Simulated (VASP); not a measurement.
Calculation: PBE GGA, VASP's PBE PAW potentials (set 64) (plane waves; VASP 6.6.1).

A VASP calculation is set up with these files.

File KPOINTS:
```
Automatic mesh
0
Gamma
8 8 8
0 0 0
```

INCAR:
```
ENCUT  =  400
SYSTEM  =  HfO2
ISMEAR  =  -1   # Fermi-Dirac
LCHARG  =  F
ISIF  =  2   # forces and stress, cell fixed
LREAL  =  F
EDIFF  =  1E-6
GGA  =  PE   # PBE
SIGMA  =  0.05   # width (eV)
LWAVE  =  F
PREC  =  Accurate
NELM  =  100
ALGO  =  Normal   # blocked Davidson
LMAXMIX  =  6   # l cut-off of mixed one-centre charges
LASPH  =  T
```

File POSCAR:
```
HfO2
2.5490410
  0.0000000000   1.0000000000   1.0000000000
  1.0000000000   0.0000000000   1.0000000000
  1.0000000000   1.0000000000   0.0000000000
Hf O
1 2
Direct
  0.0000000000   0.0000000000   0.0000000000
  0.7500000000   0.7500000000   0.7500000000
  0.2500000000   0.2500000000   0.2500000000
```

POTCAR, in this order: Hf_pv O (PBE.64 set). Program: vasp_std.

What VASP printed:

OSZICAR:
```
       N       E                     dE             d eps       ncg     rms          rms(c)
DAV:   1     0.885220788955E+02    0.88522E+02   -0.11181E+04   878   0.118E+03
DAV:   2    -0.328165266063E+02   -0.12134E+03   -0.11892E+03  1123   0.289E+02
DAV:   3    -0.359853952505E+02   -0.31689E+01   -0.31671E+01  1108   0.484E+01
DAV:   4    -0.360016556996E+02   -0.16260E-01   -0.16258E-01  1143   0.380E+00
DAV:   5    -0.360018045041E+02   -0.14880E-03   -0.14880E-03  1066   0.318E-01    0.465E+01
DAV:   6    -0.304190502703E+02    0.55828E+01   -0.29279E+01   975   0.374E+01    0.419E+01
DAV:   7    -0.303172114587E+02    0.10184E+00   -0.77584E-01  1087   0.800E+00    0.284E+01
DAV:   8    -0.302892417949E+02    0.27970E-01   -0.24407E-01  1059   0.502E+00    0.588E+00
DAV:   9    -0.302774381022E+02    0.11804E-01   -0.45541E-02  1031   0.188E+00    0.165E+00
DAV:  10    -0.302775107439E+02   -0.72642E-04   -0.49799E-03  1164   0.546E-01    0.316E-01
DAV:  11    -0.302774710171E+02    0.39727E-04   -0.34571E-04  1031   0.149E-01    0.220E-01
DAV:  12    -0.302774831175E+02   -0.12100E-04   -0.56478E-05  1151   0.565E-02    0.597E-02
DAV:  13    -0.302774840158E+02   -0.89822E-06   -0.21930E-06   976   0.117E-02
   1 F= -.30277484E+02 E0= -.30277484E+02  d E =-.593267E-10
```

### OUTCAR
```
------------------------ aborting loop because EDIFF is reached ----------------------------------------
  FORCE on cell =-STRESS in cart. coord.  units (eV):
  Direction    XX          YY          ZZ          XY          YZ          ZX
  --------------------------------------------------------------------------------------
  Total       -2.0187512     -2.0187512     -2.0187512      0.0000000     -0.0000000      0.0000000
  in kB      -97.6411583    -97.6411583    -97.6411583      0.0000000     -0.0000000      0.0000000
  external PRESSURE =     -97.6411583 kB  Pullay stress =       0.0000000 kB
  volume of cell :       33.13
      direct lattice vectors                 reciprocal lattice vectors
     0.000000000  2.549041000  2.549041000    -0.196152200  0.196152200  0.196152200
     2.549041000  0.000000000  2.549041000     0.196152200 -0.196152200  0.196152200
     2.549041000  2.549041000  0.000000000     0.196152200  0.196152200 -0.196152200
 POSITION                                       TOTAL-FORCE (eV/Angst)
 -----------------------------------------------------------------------------------
      0.00000      0.00000      0.00000        -0.000000     -0.000000     -0.000000
      3.82356      3.82356      3.82356        -0.000000      0.000000     -0.000000
      1.27452      1.27452      1.27452         0.000000     -0.000000      0.000000
 -----------------------------------------------------------------------------------
    total drift:                               -0.000000      0.000000      0.000000
  FREE ENERGIE OF THE ION-ELECTRON SYSTEM (eV)
  ---------------------------------------------------
  free  energy   TOTEN  =       -30.2774840158 eV

  energy  without entropy=      -30.2774840157  energy(sigma->0) =      -30.27748402
```
(Selected blocks of OUTCAR.)

At this cut-off the stress carries a Pulay error, which pulls relaxed volumes low.

The structure comes from a computed database's HfO2 entry; how it stands against other phases isn't given here. The cell was not relaxed at this level. The run is one of a series of settings (KPOINTS 8×8×8 Γ-centred mesh against the base run), some of them coarse on purpose.
